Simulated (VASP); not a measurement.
# TmSb (F-43m) in VASP: settings compared

Aim: see how the results for TmSb move with the level of theory and the settings. Levels: PBE, r2SCAN. Tasks: single point.

Program: VASP 6.6.1. These are calculated values, not measurements. Logs are shortened: lines on timing, memory, paths and dates and some standing lists are left out, and cuts for length are marked.

**1. The cell of the first run**

The structure is cubic, space group F-43m (No. 216). The conventional cell has a = 7.028 Å, b = 7.028 Å, c = 7.028 Å, α = 90.00°, β = 90.00°, γ = 90.00°. Tm (site symmetry -43m) has 4 Sb at 3.04 Å within 4.0 Å. Within 4.0 Å of Sb (site symmetry -43m) lie 4 Tm at 3.04 Å.

**2. Single point, PBE, collinear spin, ferromagnetic start (43.39 Å³/atom)**

File INCAR:

```
PREC = Accurate
ENCUT = 600
EDIFF = 1E-6
ISMEAR = 0
SIGMA = 0.05
LREAL = False
LASPH = True
NELM = 200
ALGO = Normal
ISIF = 2
LWAVE = False
LCHARG = True
ISPIN = 2
MAGMOM = 1.73 0
LORBIT = 11
LMAXMIX = 6
GGA = PE
LELF = True
LVHAR = True
NBANDS = 25
GGA_COMPAT = False
```

File KPOINTS:

```
Automatic mesh
0
Gamma
  6 6 6
```

File POSCAR:

```
TmSb
1.0
    0.0000000000      3.5140089605      3.5140089605
    3.5140089605      0.0000000000      3.5140089605
    3.5140089605      3.5140089605      0.0000000000
Tm Sb
1 1
Direct
    0.0000000000      0.0000000000      0.0000000000
    0.2500000000      0.2500000000      0.2500000000
```

Potentials or basis: VASP PAW PBE potentials, release 64 (Tm, Sb).

Started as:

```sh
$ cat potpaw_PBE.64/Tm/POTCAR potpaw_PBE.64/Sb/POTCAR > POTCAR
$ mpirun -np 1 vasp_std > vasp.out
```

OUTCAR:

```text
PREC = Accurate
   ENCUT = 600
   EDIFF = 1E-6
   ISMEAR = 0
   LREAL = False
   LASPH = True
   NELM = 200
   ISIF = 2
   ISPIN = 2
   LORBIT = 11
   GGA = PE

 ion  position               nearest neighbor table
   1  0.000  0.000  0.000-   2 3.04   2 3.04   2 3.04   2 3.04
   2  0.250  0.250  0.250-   1 3.04   1 3.04   1 3.04   1 3.04

  LATTYP: Found a face centered cubic cell.
 ALAT       =     7.0280179210

  Lattice vectors:

 A1 = (   0.0000000000,   3.5140089605,   3.5140089605)
 A2 = (   3.5140089605,   0.0000000000,   3.5140089605)
 A3 = (   3.5140089605,   3.5140089605,   0.0000000000)

Analysis of symmetry for initial positions (statically):
=====================================================================
 Subroutine PRICEL returns:
 Original cell was already a primitive cell.

 Routine SETGRP: Setting up the symmetry group for a
 face centered cubic supercell.

 Subroutine GETGRP returns: Found 24 space group operations
 (whereof 24 operations were pure point group operations)
 out of a pool of 48 trial point group operations.

The static configuration has the point symmetry T_d .

Analysis of symmetry for dynamics (positions and initial velocities):
=====================================================================
 Subroutine PRICEL returns:
 Original cell was already a primitive cell.

 Routine SETGRP: Setting up the symmetry group for a
 face centered cubic supercell.

 Subroutine GETGRP returns: Found 24 space group operations
 (whereof 24 operations were pure point group operations)
 out of a pool of 48 trial point group operations.

The dynamic configuration has the point symmetry T_d .

Analysis of structural, dynamic, and magnetic symmetry:
=====================================================================
 Subroutine PRICEL returns:
 Original cell was already a primitive cell.

 Routine SETGRP: Setting up the symmetry group for a
 face centered cubic supercell.

 Subroutine GETGRP returns: Found 24 space group operations
 (whereof 24 operations were pure point group operations)
 out of a pool of 48 trial point group operations.

The overall configuration has the point symmetry T_d .

 Subroutine INISYM returns: Found 24 space group operations
 (whereof 24 operations are pure point group operations),
 and found     1 'primitive' translations

----------------------------------------------------------------------------------------

                                     Primitive cell

  volume of cell :      86.7838

  direct lattice vectors                    reciprocal lattice vectors
     0.000000000  3.514008961  3.514008961    -0.142287628  0.142287628  0.142287628
     3.514008961  0.000000000  3.514008961     0.142287628 -0.142287628  0.142287628
     3.514008961  3.514008961  0.000000000     0.142287628  0.142287628 -0.142287628

  length of vectors
     4.969559130  4.969559130  4.969559130     0.246449401  0.246449401  0.246449401

  position of ions in fractional coordinates (direct lattice)
     0.000000000  0.000000000  0.000000000
     0.250000000  0.250000000  0.250000000

  ion indices of the primitive-cell ions
   primitive index   ion index
                 1           1
                 2           2

----------------------------------------------------------------------------------------

 KPOINTS: Automatic mesh

Automatic generation of k-mesh.
 Grid dimensions read from file:
 generate k-points for:    6    6    6

 Generating k-lattice:

  Cartesian coordinates                     Fractional coordinates (reciprocal lattice)
    -0.023714605  0.023714605  0.023714605     0.166666667  0.000000000  0.000000000
     0.023714605 -0.023714605  0.023714605     0.000000000  0.166666667  0.000000000
     0.023714605  0.023714605 -0.023714605     0.000000000  0.000000000  0.166666667

  Length of vectors
     0.041074900  0.041074900  0.041074900

  Shift w.r.t. Gamma in fractional coordinates (k-lattice)
     0.000000000  0.000000000  0.000000000

 Subroutine IBZKPT returns following result:
 ===========================================

 Found     16 irreducible k-points:

 Following reciprocal coordinates:
            Coordinates               Weight
  0.000000  0.000000  0.000000      1.000000
  0.166667  0.000000  0.000000      8.000000
  0.333333  0.000000  0.000000      8.000000
  0.500000  0.000000  0.000000      4.000000
  0.166667  0.166667  0.000000      6.000000
  0.333333  0.166667  0.000000     24.000000
[... 8 lines left out ...]
 -0.333333  0.333333  0.166667     24.000000
 -0.333333  0.500000  0.166667     12.000000
   k-points           NKPTS =     16   k-points in BZ     NKDIM =     16   number of bands    NBANDS=     25
   number of dos      NEDOS =    301   number of ions     NIONS =      2
   total plane-waves  NPLWV =  64000
   dimension x,y,z NGX =    40 NGY =   40 NGZ =   40
   dimension x,y,z NGXF=    80 NGYF=   80 NGZF=   80
   ions per type =               1   1
   NGX,Y,Z   is equivalent  to a cutoff of  13.38, 13.38, 13.38 a.u.
   NGXF,Y,Z  is equivalent  to a cutoff of  26.76, 26.76, 26.76 a.u.
 SYSTEM =  unknown system
   PREC   = accura    normal or accurate (medium, high low for compatibility)
   ISTART =      0    job   : 0-new  1-cont  2-samecut
   ICHARG =      2    charge: 1-file 2-atom 10-const
   ISPIN  =      2    spin polarized calculation?
   LNONCOLLINEAR =      F non collinear calculations
   LSORBIT =      F    spin-orbit coupling
   LASPH  =      T    aspherical Exc in radial PAW
   ENCUT  =  600.0 eV  44.10 Ry    6.64 a.u.   9.93  9.93  9.93*2*pi/ulx,y,z
   NELM   =    200;   NELMIN=  2; NELMDL= -5     # of ELM steps
   EDIFF  = 0.1E-05   stopping-criterion for ELM
   LREAL  =      F    real-space projection
   EDIFFG = 0.1E-04   stopping-criterion for IOM
   NSW    =      0    number of steps for IOM
   IBRION =     -1    ionic relax: 0-MD 1-quasi-New 2-CG
   NFREE  =      0    steps in history (QN), initial steepest desc. (CG)
   ISIF   =      2    stress and relaxation
   ISYM   =      2    0-nonsym 1-usesym 2-fastsym
   POTIM  = 0.5000    time-step for ionic-motion
   TEBEG  =    0.0;   TEEND  =   0.0 temperature during run
   PSTRESS=    0.0 pullay stress
   NELECT =      28.0000    total number of electrons
   NUPDOWN=      -1.0000    fix difference up-down
   EMIN   =  10.00;   EMAX   =-10.00  energy-range for DOS
   EFERMI =   0.00;   METHOD = LEGACY
   ISMEAR =     0;   SIGMA  =   0.05  broadening in eV -4-tet -1-fermi 0-gaus
   EFERMI_NEDOS =   21; number of points for ismear=-14 and -15
   IALGO  =     38    algorithm
   IMIX   =      4    mixing-type and parameters
     AMIX     =   0.40;   BMIX     =  1.00
     AMIX_MAG =   1.60;   BMIX_MAG =  1.00
  volume/ion in A,a.u.               =      43.39       292.82
  Fermi-wavevector in a.u.,A,eV,Ry     =   1.122832  2.121844 17.153557  1.260751
  Thomas-Fermi vector in A             =   2.259494
   LORBIT       =     11    0 simple, 1 ext, 2 COOP (PROOUT), +10 PAW based schemes
   GGA     = PE    functional components
   LHFCALC =     F    Hartree Fock is set to
   AEXX    =    0.0000 exact exchange contribution
   IVDW    =     0    specifies the selected vdW correction
   LEPSILON=     F    determine dielectric tensor
   LRPA    =     F    only Hartree local field effects (RPA)
 spin polarized calculation
 Gauss-broadening in eV      SIGMA  =   0.05
  energy-cutoff  :      600.00
  volume of cell :       86.78
 maximum number of plane-waves:      2914
   NGX = 19   NGY = 19   NGZ = 19

 number of electron      28.0000006 magnetization       1.9991101

 Free energy of the ion-electron system (eV)
  ---------------------------------------------------
  ext. energy  EPLUGINS =         0.00000000
  ---------------------------------------------------
  free energy    TOTEN  =        -8.91270737 eV

  energy without entropy =       -8.89299478  energy(sigma->0) =       -8.90285108

 E-fermi :   1.2015     XC(G=0):  -8.0271

 val. band max:        1.1952729910   @ k =  -0.3333   0.3333   0.0000
 cond. band min:       1.2027479190   @ k =  -0.3333   0.3333   0.1667
 fundamental gap:      0.0074749280
 Fermi energy:         1.2015129462

 spin component 1

 k-point     1 :       0.0000    0.0000    0.0000
  band No.  band energies     occupation
      1     -49.3102      1.00000
      2     -22.4430      1.00000
      3     -22.4430      1.00000
      4     -22.4430      1.00000
      5      -7.1312      1.00000
      6      -0.5605      1.00000
[... 17 lines left out ...]
     24       8.2654      0.00000
     25      10.2263      0.00000
[... 396 lines left out ...]
      2     -22.4634      1.00000
      3     -22.4527      1.00000
      4     -22.4507      1.00000
      5      -6.4002      1.00000
      6      -0.8155      1.00000
[... 17 lines left out ...]
     24       9.7281      0.00000
     25      12.1153      0.00000
 Fermi energy:         1.2015129462

 spin component 2

 k-point     1 :       0.0000    0.0000    0.0000
  band No.  band energies     occupation
      1     -48.6460      1.00000
      2     -21.9666      1.00000
      3     -21.9666      1.00000
      4     -21.9666      1.00000
      5      -6.8838      1.00000
      6       0.4721      1.00000
[... 17 lines left out ...]
     24       8.4740      0.00000
     25      10.3390      0.00000
[... 397 lines left out ...]
      3     -21.9769      1.00000
      4     -21.9747      1.00000
      5      -6.1400      1.00000
      6      -0.4977      1.00000
[... 17 lines left out ...]
     24       9.8593      0.00000
     25      12.3268      0.00000

------------------------ aborting loop because EDIFF is reached ----------------------------------------

  FORCE on cell =-STRESS in cart. coord.  units (eV):
  Direction    XX          YY          ZZ          XY          YZ          ZX
  --------------------------------------------------------------------------------------
  -------------------------------------------------------------------------------------
  Total       -0.1927364     -0.1927364     -0.1927364      0.0000000      0.0000000     -0.0000000
  in kB       -3.5582432     -3.5582432     -3.5582432      0.0000000      0.0000000     -0.0000000
  external PRESSURE =      -3.5582432 kB  Pullay stress =       0.0000000 kB

 VOLUME and BASIS-vectors are now :
 -----------------------------------------------------------------------------
  energy-cutoff  :      600.00
  volume of cell :       86.78
      direct lattice vectors                 reciprocal lattice vectors
     0.000000000  3.514008961  3.514008961    -0.142287628  0.142287628  0.142287628
     3.514008961  0.000000000  3.514008961     0.142287628 -0.142287628  0.142287628
     3.514008961  3.514008961  0.000000000     0.142287628  0.142287628 -0.142287628

 POSITION                                       TOTAL-FORCE (eV/Angst)
 -----------------------------------------------------------------------------------
      0.00000      0.00000      0.00000         0.000000      0.000000      0.000000
      1.75700      1.75700      1.75700        -0.000000     -0.000000     -0.000000
 -----------------------------------------------------------------------------------
    total drift:                               -0.000000     -0.000000     -0.000000

  FREE ENERGIE OF THE ION-ELECTRON SYSTEM (eV)
  ---------------------------------------------------
  free  energy   TOTEN  =        -8.9127073750 eV

  energy  without entropy=       -8.8929947766  energy(sigma->0) =       -8.90285108

 total charge

# of ion       s       p       d       f       tot
--------------------------------------------------
    1        2.154   5.951   0.368  12.435  20.908
    2        1.131   1.399   0.005   0.000   2.535
--------------------------------------------------
tot          3.285   7.351   0.372  12.435  23.443

 magnetization (x)

# of ion       s       p       d       f       tot
--------------------------------------------------
    1        0.003   0.002   0.054   1.458   1.517
    2       -0.001   0.169   0.001   0.000   0.169
--------------------------------------------------
tot          0.002   0.171   0.055   1.458   1.685
```

Wall time 91 s (1 thread of Intel Xeon 6975P-C (Granite Rapids), shared host); peak memory 0.33 GiB.

What came out:

```
Free energy                                           : -8.9127 eV
Pressure                                              : -0.4 GPa
Band gap on the k mesh                                : zero (filled and empty bands touch)
Net moment                                            : 2.00 μB per cell
Site moments                                          : Tm +1.52; Sb +0.17 μB
Valence electrons inside the program's atomic spheres : Tm 20.91; Sb 2.54
```

Caveat: the magnetic or orbital state may not be the lowest; spin-orbit coupling is left out, which moves the levels of the heavy elements; semilocal functionals describe open f shells poorly, which spoils levels, moments and volumes. The state reached can hang on the start; a lower one may exist.

**3. Single point, r2SCAN, collinear spin, ferromagnetic start**

POSCAR is that of step 2.

File INCAR.step1:

```
PREC     = Accurate       # precision mode
ENCUT    = 800            # plane-wave cutoff, eV
ISMEAR   = 0              # smearing method
SIGMA    = 0.05           # smearing width, eV
LREAL    = F              # projectors in reciprocal space
LASPH    = T              # aspherical terms in the spheres
NELM     = 200            # most SCF steps
ISPIN    = 2              # spin polarisation
MAGMOM   = 2 0            # initial moments
LMAXMIX  = 6              # l up to which the mixer works
NBANDS   = 25             # bands
GGA      = PE             # functional
ALGO     = Normal         # electronic algorithm
EDIFF    = 1E-5           # SCF threshold, eV
LWAVE    = T              # write WAVECAR
LCHARG   = F              # write CHGCAR
GGA_COMPAT= F
```

File INCAR.step2:

```
PREC     = Accurate       # precision mode
ENCUT    = 800            # plane-wave cutoff, eV
EDIFF    = 1E-6           # SCF threshold, eV
ISMEAR   = 0              # smearing method
SIGMA    = 0.05           # smearing width, eV
LREAL    = F              # projectors in reciprocal space
LASPH    = T              # aspherical terms in the spheres
NELM     = 200            # most SCF steps
ALGO     = Normal         # electronic algorithm
ISIF     = 2              # what is computed and relaxed
LWAVE    = F              # write WAVECAR
LCHARG   = F              # write CHGCAR
ISPIN    = 2              # spin polarisation
MAGMOM   = 2 0            # initial moments
LORBIT   = 11             # projections on sites
LMAXMIX  = 6              # l up to which the mixer works
METAGGA  = R2SCAN         # meta-GGA
LMIXTAU  = T            
NBANDS   = 25             # bands
ISTART   = 1            
GGA_COMPAT= F
```

File KPOINTS:

```
Automatic mesh
0
Gamma
  8 8 8
```

Potentials or basis: VASP PAW PBE potentials, release 64 (Tm, Sb).

Started as:

```sh
$ cat potpaw_PBE.64/Tm/POTCAR potpaw_PBE.64/Sb/POTCAR > POTCAR
$ cp INCAR.step1 INCAR
$ mpirun -np 1 vasp_std > vasp.out
$ cp INCAR.step2 INCAR
$ mpirun -np 1 vasp_std > vasp.out
```

It took 14 min on 1 thread of Intel Xeon 6975P-C (Granite Rapids), shared host; peak memory 0.6 GiB.

Results (log left out):

```
Free energy                                           : -62.0935 eV
Pressure                                              : -1.1 GPa
Band gap on the k mesh                                : zero (filled and empty bands touch)
Net moment                                            : 2.01 μB per cell
Site moments                                          : Tm +1.65; Sb +0.12 μB
Valence electrons inside the program's atomic spheres : Tm 20.70; Sb 2.55
```

Levels at points of the mesh, in eV from the Fermi level:
Spin up:
| k point | band 13 | band 14 | band 15 | band 16 | band 17 | band 18 |
| --- | --- | --- | --- | --- | --- | --- |
| (0.00, 0.00, 0.00) | -0.62 | -0.62 | -0.62 | 2.84 | 3.57 | 3.57 |
| (0.50, 0.00, 0.00) | -2.08 | -0.46 | -0.46 | 3.16 | 3.78 | 3.78 |
| (0.50, 0.50, 0.00) | -2.13 | -0.36 | -0.36 | 1.79 | 2.87 | 4.33 |
Spin down:
| k point | band 11 | band 12 | band 13 | band 14 | band 15 | band 16 |
| --- | --- | --- | --- | --- | --- | --- |
| (0.00, 0.00, 0.00) | -0.34 | -0.34 | -0.01 | -0.01 | -0.01 | 2.94 |
| (0.50, 0.00, 0.00) | -0.30 | -0.30 | -0.01 | 0.08 | 0.08 | 3.38 |
| (0.50, 0.50, 0.00) | -0.32 | -0.32 | -0.03 | 0.20 | 0.20 | 1.91 |

Caveat: the magnetic or orbital state may not be the lowest; the PAW data sets were made with another functional, which shifts forces and pressure a little; spin-orbit coupling is left out, which moves the levels of the heavy elements; semilocal functionals describe open f shells poorly, which spoils levels, moments and volumes. The state reached can hang on the start; a lower one may exist.
